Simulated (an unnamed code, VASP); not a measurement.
## Cross-check of InAs between VASP and the unnamed code

Aim: how closely do two programs agree when they are given the same cell, functional and k mesh? The cell is taken from a series of runs on this material, whose earlier steps may have relaxed, scaled, displaced or heated it; both programs get it as it stands.

Program: the unnamed code. Level of theory: plane waves, with VASP 6.6.1 beside it; PBE. Results are calculated unless marked as measured.

## (1) Set-up

The cell holds 2 atoms: 1 In and 1 As. Its edges and angles: a = 4.361 Å, b = 4.328 Å, c = 25.000 Å, α = 90.0°, β = 90.0°, γ = 120.2°. Vacuum lies along c.

## (2) the unnamed code: zone-centre phonons, PBE, pair 1

The unnamed code runs on its PAW soft_1 files.

Second derivatives magnify differences that forces hide, and they need a tight electronic threshold.

input.yaml

```yaml
crystal:
  lattice:
    - [4.3608525698, 0.0, 0.0]
    - [-2.1804262849, 3.7388430165, 0.0]
    - [0.0, 0.0, 25.0]
  atoms:
    - { symbol: In, position: [0.3326925338, 0.6653850675, 0.4133924841] }
    - { symbol: As, position: [0.6673074662, 0.3346149325, 0.3866075159] }
  periodic: [true, true, false]
kpoints:
  mp_grid: { grid: [9, 9, 1] }
hamiltonian:
  xc: pbe
  pseudopotentials: { kind: paw, paw: { folder: soft_1 } }
scf:
  occupations: { method: fixed }
output:
  eigenvalues: true
phonons:
  method: dfpt
```

Run with:

```console
$ dft run input.yaml --threads 8 --pin off --max-ram 16384MiB --backend cpu --events-out ev --progress --plain --runs-dir out
```

Numbers of over 12 decimals in the logs are rounded to 6 here.

Output:

```text
zone centre: on kpoints.mp_grid the ground state, and the responses unless they are solved on pairs of k-points, stand on 25 of the mesh's 81 k-points, reduced under 2 symmetry operations, with k and −k counted as one. Each operation leaves every solved displacement unchanged or reverses it
Engine: dft, x86_64-unknown-linux-gnu
Pseudopotentials: kind: paw
Pseudopotential: In, paw, valence charge 13, recommended cutoff 420 eV (normal), soft_1/In.paw
Pseudopotential: As, paw, valence charge 15, recommended cutoff 420 eV (normal), soft_1/As.paw
Functional definition: PBE
  parameter kappa = 0.804
  parameter beta = 0.066725
  exchange = pbe_x(kappa = kappa, mu = beta*pi^2/3)
  correlation = pbe_c(beta = beta)
Crystal: 2 atoms, lattice volume = 407.614 Å³
Basis set: ecut = 420 eV, 8005 PW (Γ), exchange–correlation on 60×60×360 points (8 copies of the dense FFT grid, shifted against one another)
Bands: 18, of which v1, the nominal top of the filled ones, is band 14 counted from 1 (13 counted from 0)
Symmetry: 2 space group operations
k-points: 25 of 81 (time reversal used)
Non-local potential: In, projectors of the file, l = 0: 2, l = 1: 2, l = 2: 2, l = 3: 1
Non-local potential: As, projectors of the file, l = 0: 2, l = 1: 2, l = 2: 3, l = 3: 1
PAW form: soft (Blöchl's): semilocal exchange-correlation on the pseudo side does not see the compensation charge
PAW one-centre angular grid: In, 590 points (default); XC on 64 Gauss nodes
PAW one-centre angular grid: As, 590 points (default); XC on 64 Gauss nodes
Initial density: superposition of atomic densities (neutral atoms: chi_scale 0, normalization atom)
Initial wavefunctions: pseudopotential atomic-orbital guess
Functional: x = pbe(κ = 0.804, μ = 0.219515), c = pbe(β = 0.066725)
SCF iter   1: F=—  HF=-10454.178412 eV  |F-HF|=—  |Δ(HF+E_count)|=         —  Δρ=1.26e-2  dr2=1.80e0  ethr=3.10e-3  ⟨swp⟩=5.8  Hψ=2284  notcnv=0  defer=48
preconditioner: auto → Resta (q_TF=auto, 1.746 Å⁻¹)  ε∞=1.3  [insulator: Δε(μ)=1.117 eV  Ē_g=13.587 eV  n_scr=38 (ndim 8)  ℏωp=7.8 eV  f_vac=0.784  ε∞_Penn≈1.3  vacuum switching on, ρ_ref=1.3e-2 e/Å³]
SCF iter   2: F=—  HF=-10453.934760 eV  |F-HF|=—  |Δ(HF+E_count)|=   2.44e-1  Δρ=7.61e-3  dr2=1.13e0  ethr=3.10e-3  ⟨swp⟩=4.1  Hψ=1083  notcnv=0  defer=48
SCF iter   3: F=—  HF=-10453.759517 eV  |F-HF|=—  |Δ(HF+E_count)|=   1.75e-1  Δρ=4.00e-3  dr2=1.40e-1  ethr=3.10e-3  ⟨swp⟩=4.5  Hψ=1056  notcnv=0  defer=50
SCF iter   4: F=—  HF=-10453.738716 eV  |F-HF|=—  |Δ(HF+E_count)|=   2.08e-2  Δρ=1.53e-3  dr2=9.65e-3  ethr=5.02e-4  ⟨swp⟩=3.3  Hψ=841  notcnv=0  defer=50
SCF iter   5: F=—  HF=-10453.738276 eV  |F-HF|=—  |Δ(HF+E_count)|=   4.40e-4  Δρ=3.27e-4  dr2=2.81e-4  ethr=3.44e-5  ⟨swp⟩=3.5  Hψ=839  notcnv=0  defer=50
SCF iter   6: F=—  HF=-10453.738446 eV  |F-HF|=—  |Δ(HF+E_count)|=   1.70e-4  Δρ=8.73e-5  dr2=1.70e-5  ethr=1.00e-6  ⟨swp⟩=2.6  Hψ=862  notcnv=0  defer=50
SCF iter   7: F=—  HF=-10453.738459 eV  |F-HF|=—  |Δ(HF+E_count)|=   1.33e-5  Δρ=2.58e-5  dr2=2.77e-6  ethr=6.08e-8  ⟨swp⟩=2.8  Hψ=891  notcnv=0  defer=50
SCF iter   8: F=—  HF=-10453.738489 eV  |F-HF|=—  |Δ(HF+E_count)|=   2.96e-5  Δρ=4.16e-6  dr2=7.36e-8  ethr=9.90e-9  ⟨swp⟩=2.7  Hψ=761  notcnv=0  defer=50
SCF iter   9: F=—  HF=-10453.738489 eV  |F-HF|=—  |Δ(HF+E_count)|=   4.17e-8  Δρ=1.29e-6  dr2=1.40e-8  ethr=2.63e-10  ⟨swp⟩=3.0  Hψ=896  notcnv=0  defer=49
SCF iter  10: F=—  HF=-10453.738489 eV  |F-HF|=—  |Δ(HF+E_count)|=   6.47e-9  Δρ=3.13e-7  dr2=4.81e-10  ethr=4.99e-11  ⟨swp⟩=2.6  Hψ=837  notcnv=0  defer=49
SCF iter  11: F=-10453.738489 eV  HF=-10453.738489 eV  |F-HF|=3.64e-12  |Δ(HF+E_count)|=  6.24e-10  Δρ=1.13e-7  dr2=7.29e-11  ethr=1.00e-12  ⟨swp⟩=19.9  Hψ=4338  notcnv=0
SCF 1 converged in 11 iterations: F = -10453.738489 eV  dr2 = 7.29e-11
  greatest PAW one-centre occupation: 0.999 electrons in one spin orbital (limit 2), on the As atom at site 1 (counted from 0), in its partial waves of l = 2
DFPT response loops at Γ: preconditioner auto → none (the input reference at scf.mixing.eps_inf says where Resta's filter doesn't serve); β = 0.50; Broyden in place of MSR1
SCF converged after 11 iterations
Free energy (F): -10453.738489 eV
Harris-Foulkes:  -10453.738489 eV  (|F-HF|=3.64e-12)
Internal energy: -10453.738489 eV  (E = F + TS)
E sigma→0 (E₀):  -10453.738489 eV
Fermi energy:    -4.965569 eV
--- Per-component energies (eV) ---
  E_band       = -655.274518
  E_kinetic    = 313.786077
  E_local      = -27522.181318  (includes V_loc(G=0)·N_el)
  E_nonlocal   = -66.462068
  E_hartree    = 13584.576019
  E_xc         = -212.130384
  E_vxc        = -161.301909  (∫ρ·V_xc dr)
  E_paw        = -6221.956377  (= ΣΔE_a)
  E_vpaw       = -388.267703  (= ΣTr[D̂ρ^β])
  E_aug_tail   = 0.000144  (compensation charges beyond the density's cutoff)
  E_ewald      = 9670.629418
  E_smearing   = -0.000000  (= −TS)
  E_closure    = -0.000000  (closes the sum)
  Σ components = -10453.738489   (vs F -10453.738489, Δ=0.00e0)
--- Band table (eV; the first three rows and the last of 25) ---
  k-point 0: bands = [... 10 lower, -15.3915, -7.2828, -5.0369, -4.9656, -4.1509, -1.8145 (-1.8146°), -0.2599, -0.0207]
  k-point 1: bands = [... 10 lower, -15.2963, -7.4045, -5.8259, -5.2310, -3.2859, -1.6890 (-1.6890°), -0.2881, -0.1121]
  k-point 2: bands = [... 10 lower, -15.0285, -8.1546, -6.1651, -5.6459, -2.7859, -1.6660 (-1.6660°), -0.1818, 0.2846]
  k-point 24: bands = [... 10 lower, -14.4924, -9.4790, -6.8421, -5.5871, -2.7613, -0.4593 (-0.4593°), -0.0718, 0.9050]
  ° read free of the cell's end (the report's vacuum.weakly_bound_levels)
--- Phonons (Γ-DFPT): 6 representative perturbations + reference, on 25 of 81 k-points (Σ response iterations 24) ---
  k mesh reduced under 2 symmetry operations, with k and −k counted as one. Each operation leaves every solved displacement unchanged or reverses it
  ASR residual: 4.466e-5 → 0.000e0 eV/Å²; symmetrization residual: 1.362e-5 eV/Å²
  ASR residual per site (eV/Å²): 2.21e-5 4.47e-5
  Γ frequencies (cm⁻¹): 0.00 0.00 0.00 121.72 225.68 225.95
  non-analytic LO–TO correction: not included (Born effective charges unavailable; polar crystals: no LO–TO splitting at Γ)
```

The job ended after 13 s (8 threads of Intel Xeon Platinum 8581C at 2.30GHz (Emerald Rapids), shared host; peak memory 1.4 GiB).

## (3) VASP: zone-centre phonons, PBE, pair 1

The same cell, functional and mesh now go to VASP, with its own data sets.

Lines of VASP's logs that name or quote its potential files are left out.

INCAR

```
SYSTEM = InAs
PREC = Accurate
ENCUT = 500
EDIFF = 1E-08
NELM = 120
ISMEAR = 0
SIGMA = 0.01
LREAL = .FALSE.
ALGO = Normal
GGA = PE
NBANDS = 15
LORBIT = 11
LWAVE = .FALSE.
LCHARG = .FALSE.
ISIF = 2
IBRION = 8
LASPH = .TRUE.
GGA_COMPAT = .FALSE.
EFERMI = MIDGAP
NELMDL = -8
KPAR = 2
```

POSCAR

```
InAs
1.0
    4.3608525698      0.0000000000      0.0000000000
   -2.1804262849      3.7388430165      0.0000000000
    0.0000000000      0.0000000000     25.0000000000
In As
1 1
Direct
    0.3326925338      0.6653850675      0.4133924841
    0.6673074663      0.3346149325      0.3866075159
```

KPOINTS

```
Automatic mesh
0
Gamma
9 9 1
0 0 0
```

Potentials, in the order of the species: In_d and As (PBE family, release 64).

Run with:

```console
$ mpirun -np 2 vasp_std
```

Output:

```text
[banner, memory and clock lines left out]
running    2 mpi-ranks, on    1 nodes
 distrk:  each k-point on    1 cores,    2 groups
 distr:  one band on    1 cores,    1 groups

 POSCAR found type information on POSCAR InAs
 POSCAR found :  2 types and       2 ions
 LDA part: xc-table for (Slater+PW92), standard interpolation
 POSCAR, INCAR and KPOINTS ok, starting setup
 FFT: planning ... GRIDC
 FFT: planning ... GRID_SOFT
 FFT: planning ... GRID
 WAVECAR not read
 entering main loop
       N       E                     dE             d eps       ncg     rms          rms(c)
DAV:   1     0.102007082791E+03    0.10201E+03   -0.62775E+03   886   0.784E+02
DAV:   2     0.302236910632E+01   -0.98985E+02   -0.96193E+02   919   0.204E+02
DAV:   3    -0.702499321419E+01   -0.10047E+02   -0.99895E+01   935   0.728E+01
DAV:   4    -0.736061959442E+01   -0.33563E+00   -0.33509E+00  1018   0.171E+01
DAV:   5    -0.737228011368E+01   -0.11661E-01   -0.11660E-01  1196   0.260E+00
DAV:   6    -0.737256806269E+01   -0.28795E-03   -0.28794E-03  1016   0.279E-01
DAV:   7    -0.737257531428E+01   -0.72516E-05   -0.72516E-05  1170   0.412E-02
DAV:   8    -0.737257545098E+01   -0.13670E-06   -0.13657E-06  1099   0.583E-03    0.421E+00
DAV:   9    -0.695998374385E+01    0.41259E+00   -0.87875E-01  1244   0.116E+01    0.227E+00
DAV:  10    -0.692540156793E+01    0.34582E-01   -0.25239E-01  1016   0.323E+00    0.670E-01
DAV:  11    -0.691931767609E+01    0.60839E-02   -0.23496E-02  1044   0.156E+00    0.296E-01
DAV:  12    -0.691724062562E+01    0.20771E-02   -0.39707E-03  1009   0.406E-01    0.128E-01
DAV:  13    -0.691632819664E+01    0.91243E-03   -0.91768E-04  1044   0.210E-01    0.770E-02
DAV:  14    -0.691566328097E+01    0.66492E-03   -0.77614E-04   925   0.153E-01    0.446E-02
[...]
DAV:  23    -0.691687985358E+01   -0.84905E-05   -0.36088E-07   925   0.203E-03    0.276E-04
DAV:  24    -0.691688117289E+01   -0.13193E-05   -0.28383E-08   874   0.609E-04    0.116E-04
DAV:  25    -0.691688188178E+01   -0.70890E-06   -0.16385E-08   718   0.527E-04    0.112E-04
DAV:  26    -0.691688203591E+01   -0.15413E-06   -0.16922E-09   760   0.348E-04    0.413E-05
DAV:  27    -0.691688209607E+01   -0.60157E-07   -0.14830E-11   676   0.117E-04    0.265E-05
DAV:  28    -0.691688213623E+01   -0.40164E-07    0.20206E-10   704   0.766E-05    0.169E-05
DAV:  29    -0.691688214658E+01   -0.10346E-07    0.62744E-10   718   0.422E-05    0.113E-05
DAV:  30    -0.691688215145E+01   -0.48749E-08    0.76624E-10   711   0.290E-05
   1 F= -.69168822E+01 E0= -.69168822E+01  d E =0.000000E+00
 Linear response reoptimize wavefunctions to high precision
DAV:   1    -0.691688215345E+01   -0.19922E-08    0.80449E-10   641   0.178E-05
DAV:   2    -0.691688215349E+01   -0.46839E-10    0.82225E-10   844   0.884E-06
 Linear response DOF=           6
 Linear response progress:
  Degree of freedom:   1/  6
       N       E                     dE             d eps       ncg     rms          rms(c)
RMM:   1    -0.233561236625E+00   -0.23356E+00   -0.13643E-01  1652   0.461E+00
RMM:   2    -0.235764501856E+00   -0.22033E-02   -0.14042E-02  2133   0.105E+00    0.882E-02
RMM:   3    -0.235738724664E+00    0.25777E-04   -0.16598E-03  2260   0.322E-01    0.458E-02
RMM:   4    -0.235574400944E+00    0.16432E-03   -0.17604E-04  2394   0.114E-01    0.293E-02
RMM:   5    -0.235519876114E+00    0.54525E-04   -0.33818E-05  2326   0.449E-02    0.532E-03
RMM:   6    -0.235509357355E+00    0.10519E-04   -0.76057E-06  2511   0.182E-02    0.216E-03
RMM:   7    -0.235511523583E+00   -0.21662E-05   -0.17175E-06  2558   0.558E-03    0.170E-03
RMM:   8    -0.235510665551E+00    0.85803E-06   -0.72369E-07  2385   0.302E-03    0.608E-04
RMM:   9    -0.235510890545E+00   -0.22499E-06    0.19820E-07  2654   0.138E-03    0.384E-04
RMM:  10    -0.235510853497E+00    0.37047E-07    0.10837E-07  2743   0.612E-04    0.391E-04
RMM:  11    -0.235510791929E+00    0.61568E-07    0.14916E-07  2386   0.381E-04    0.118E-04
RMM:  12    -0.235510717466E+00    0.74464E-07    0.81727E-08  2678   0.228E-04    0.676E-05
RMM:  13    -0.235510644864E+00    0.72602E-07    0.15853E-07  2586   0.124E-04    0.532E-05
RMM:  14    -0.235510571577E+00    0.73287E-07    0.11451E-07  2507   0.779E-05    0.324E-05
RMM:  15    -0.235510542332E+00    0.29245E-07    0.75140E-08  2439   0.551E-05    0.937E-06
RMM:  16    -0.235510544668E+00   -0.23354E-08    0.40809E-08  2535   0.418E-05    0.594E-06
 first order change of Fermi-energy   0.10620E-03
 force on displaced ion       1 direction 1 :  -8.490   0.002  -0.000
 Linear response progress:
  Degree of freedom:   2/  6
       N       E                     dE             d eps       ncg     rms          rms(c)
RMM:   1    -0.233388774241E+00   -0.23339E+00   -0.13477E-01  1009   0.462E+00
RMM:   2    -0.235664680991E+00   -0.22759E-02   -0.13613E-02  1290   0.104E+00    0.888E-02
RMM:   3    -0.235624433052E+00    0.40248E-04   -0.17199E-03  1376   0.325E-01    0.449E-02
RMM:   4    -0.235459405690E+00    0.16503E-03   -0.17658E-04  1453   0.116E-01    0.296E-02
RMM:   5    -0.235405254657E+00    0.54151E-04   -0.32364E-05  1415   0.449E-02    0.447E-03
RMM:   6    -0.235394853269E+00    0.10401E-04   -0.68739E-06  1547   0.184E-02    0.233E-03
RMM:   7    -0.235395714587E+00   -0.86132E-06   -0.90375E-07  1561   0.541E-03    0.211E-03
[...]
RMM:  10    -0.249230157007E+00   -0.23400E-05   -0.33924E-07  1389   0.189E-03    0.567E-04
RMM:  11    -0.249231969779E+00   -0.18128E-05   -0.11627E-07  1452   0.115E-03    0.451E-04
RMM:  12    -0.249232846505E+00   -0.87673E-06   -0.66870E-08  1490   0.764E-04    0.219E-04
RMM:  13    -0.249233126861E+00   -0.28036E-06   -0.34571E-08  1415   0.588E-04    0.202E-04
RMM:  14    -0.249232405955E+00    0.72091E-06   -0.26128E-08  1570   0.419E-04    0.104E-04
RMM:  15    -0.249232259739E+00    0.14622E-06   -0.56398E-09  1564   0.167E-04    0.114E-04
RMM:  16    -0.249232339944E+00   -0.80205E-07   -0.72593E-09  1431   0.108E-04    0.956E-05
RMM:  17    -0.249232811470E+00   -0.47153E-06   -0.79220E-09  1527   0.152E-04    0.172E-04
RMM:  18    -0.249232647854E+00    0.16362E-06   -0.39302E-09  1540   0.472E-05    0.796E-05
RMM:  19    -0.249232482742E+00    0.16511E-06   -0.98757E-10  1419   0.476E-05    0.403E-05
RMM:  20    -0.249232501839E+00   -0.19097E-07   -0.29127E-10  1525   0.585E-05    0.649E-05
RMM:  21    -0.249232583807E+00   -0.81968E-07    0.16799E-10  1461   0.358E-05    0.680E-06
RMM:  22    -0.249232577392E+00    0.64146E-08   -0.26862E-10  1506   0.335E-05    0.124E-05
 first order change of Fermi-energy   0.19126E+01
 force on displaced ion       1 direction 3 :   0.000   0.030  -2.451
 Linear response progress:
  Degree of freedom:   4/  6
       N       E                     dE             d eps       ncg     rms          rms(c)
RMM:   1    -0.481252183831E-01   -0.48125E-01    0.52755E-02  2510   0.155E+00
RMM:   2    -0.437222335606E-01    0.44030E-02    0.19510E-03  2073   0.631E-01    0.112E-01
RMM:   3    -0.446821945227E-01   -0.95996E-03   -0.16443E-03  2208   0.229E-01    0.510E-02
RMM:   4    -0.448916032259E-01   -0.20941E-03   -0.15162E-04  2252   0.793E-02    0.148E-02
RMM:   5    -0.449406043836E-01   -0.49001E-04   -0.19788E-05  2459   0.314E-02    0.712E-03
RMM:   6    -0.449277241178E-01    0.12880E-04   -0.31264E-06  2344   0.115E-02    0.153E-03
RMM:   7    -0.449379254592E-01   -0.10201E-04   -0.45978E-07  2532   0.396E-03    0.107E-03
RMM:   8    -0.449397811114E-01   -0.18557E-05    0.31704E-07  2557   0.173E-03    0.800E-04
RMM:   9    -0.449416046238E-01   -0.18235E-05    0.10011E-07  2197   0.102E-03    0.242E-04
RMM:  10    -0.449417412209E-01   -0.13660E-06   -0.13172E-07  2644   0.424E-04    0.487E-05
RMM:  11    -0.449418032444E-01   -0.62024E-07   -0.13738E-07  2436   0.210E-04    0.299E-05
RMM:  12    -0.449419152106E-01   -0.11197E-06    0.55598E-09  2725   0.726E-05    0.144E-05
RMM:  13    -0.449419384152E-01   -0.23205E-07    0.18542E-08  2580   0.316E-05    0.140E-05
RMM:  14    -0.449419445799E-01   -0.61647E-08   -0.50048E-09  2545   0.159E-05    0.225E-06
 first order change of Fermi-energy  -0.44942E-03
 force on displaced ion       2 direction 1 :  -8.505   0.003  -0.002
 Linear response progress:
  Degree of freedom:   5/  6
       N       E                     dE             d eps       ncg     rms          rms(c)
RMM:   1    -0.479128342146E-01   -0.47913E-01    0.53273E-02  1523   0.155E+00
RMM:   2    -0.435797126584E-01    0.43331E-02    0.24548E-03  1279   0.636E-01    0.112E-01
RMM:   3    -0.445941208682E-01   -0.10144E-02   -0.18069E-03  1340   0.232E-01    0.505E-02
RMM:   4    -0.448030778684E-01   -0.20896E-03   -0.16176E-04  1384   0.807E-02    0.151E-02
RMM:   5    -0.448549217360E-01   -0.51844E-04   -0.23791E-05  1481   0.326E-02    0.692E-03
RMM:   6    -0.448447967444E-01    0.10125E-04   -0.49143E-06  1417   0.118E-02    0.111E-03
RMM:   7    -0.448521138964E-01   -0.73172E-05   -0.60669E-07  1541   0.411E-03    0.104E-03
RMM:   8    -0.448537576539E-01   -0.16438E-05    0.53172E-08  1544   0.149E-03    0.809E-04
RMM:   9    -0.448545194763E-01   -0.76182E-06    0.39972E-07  1364   0.708E-04    0.289E-04
RMM:  10    -0.448558374905E-01   -0.13180E-05    0.17342E-07  1524   0.468E-04    0.403E-05
RMM:  11    -0.448558976761E-01   -0.60186E-07    0.38008E-07  1656   0.183E-04    0.428E-05
RMM:  12    -0.448559730426E-01   -0.75366E-07    0.52943E-08  1442   0.734E-05    0.776E-06
RMM:  13    -0.448560017956E-01   -0.28753E-07   -0.52300E-08  1652   0.324E-05    0.906E-06
RMM:  14    -0.448560023839E-01   -0.58834E-09    0.20814E-08  1583   0.153E-05    0.570E-06
 first order change of Fermi-energy   0.11044E+01
 force on displaced ion       2 direction 2 :  -0.000  -8.528   0.024
 Linear response progress:
  Degree of freedom:   6/  6
       N       E                     dE             d eps       ncg     rms          rms(c)
RMM:   1    -0.600550298180E-01   -0.60055E-01    0.67926E-02  1489   0.121E+00
RMM:   2    -0.591640832983E-01    0.89095E-03    0.84544E-04  1254   0.360E-01    0.649E-02
RMM:   3    -0.594753257779E-01   -0.31124E-03   -0.89279E-04  1446   0.152E-01    0.287E-02
RMM:   4    -0.594982510383E-01   -0.22925E-04   -0.68246E-05  1528   0.542E-02    0.137E-02
RMM:   5    -0.594894930266E-01    0.87580E-05   -0.10759E-05  1519   0.207E-02    0.630E-03
RMM:   6    -0.594763745477E-01    0.13118E-04   -0.32542E-06  1418   0.107E-02    0.196E-03
RMM:   7    -0.594755843168E-01    0.79023E-06   -0.70426E-07  1525   0.465E-03    0.182E-03
RMM:   8    -0.594752082365E-01    0.37608E-06   -0.15499E-07  1501   0.171E-03    0.204E-03
RMM:   9    -0.594753569136E-01   -0.14868E-06   -0.46908E-08  1436   0.959E-04    0.268E-03
RMM:  10    -0.594745147543E-01    0.84216E-06   -0.51671E-07  1421   0.226E-03    0.101E-03
RMM:  11    -0.594745249935E-01   -0.10239E-07    0.11194E-08  1500   0.894E-04    0.647E-04
RMM:  12    -0.594749044118E-01   -0.37942E-06    0.11485E-07  1525   0.767E-04    0.764E-04
RMM:  13    -0.594750629734E-01   -0.15856E-06   -0.14734E-08  1436   0.331E-04    0.845E-04
RMM:  14    -0.594754625486E-01   -0.39958E-06   -0.43549E-07  1430   0.334E-04    0.242E-04
RMM:  15    -0.594756687373E-01   -0.20619E-06   -0.12338E-07  1460   0.275E-04    0.413E-04
RMM:  16    -0.594756505271E-01    0.18210E-07   -0.23439E-07  1529   0.178E-04    0.323E-04
RMM:  17    -0.594756710915E-01   -0.20564E-07   -0.72689E-08  1462   0.987E-05    0.490E-05
RMM:  18    -0.594757496410E-01   -0.78549E-07    0.10900E-07  1556   0.661E-05    0.444E-05
RMM:  19    -0.594757626892E-01   -0.13048E-07   -0.62539E-08  1574   0.481E-05    0.483E-05
RMM:  20    -0.594757587964E-01    0.38928E-08    0.36847E-08  1577   0.279E-05    0.393E-05
 first order change of Fermi-energy  -0.19125E+01
 force on displaced ion       2 direction 3 :  -0.000   0.031  -2.457
 Linear response finished
```

Hardware: 2 MPI ranks of AMD EPYC 7R43 (Zen 3), shared host.

(Part 1 of 2 ends here.)

[Lines on the potential files, build, host, timing and source positions are cut from VASP's logs without a mark.]

[Logs are printed without paths, hosts, clocks, repeated set-up lines and the standing remarks that a program may print on its own settings, such as how far it seeks lower states.]

[Hosts, paths, dates, database ids (printed as entryN), source tags and the programs' standing remarks are cut or masked in the printed files.]

[VASP runs that did not converge can be left out without a line of their own.]
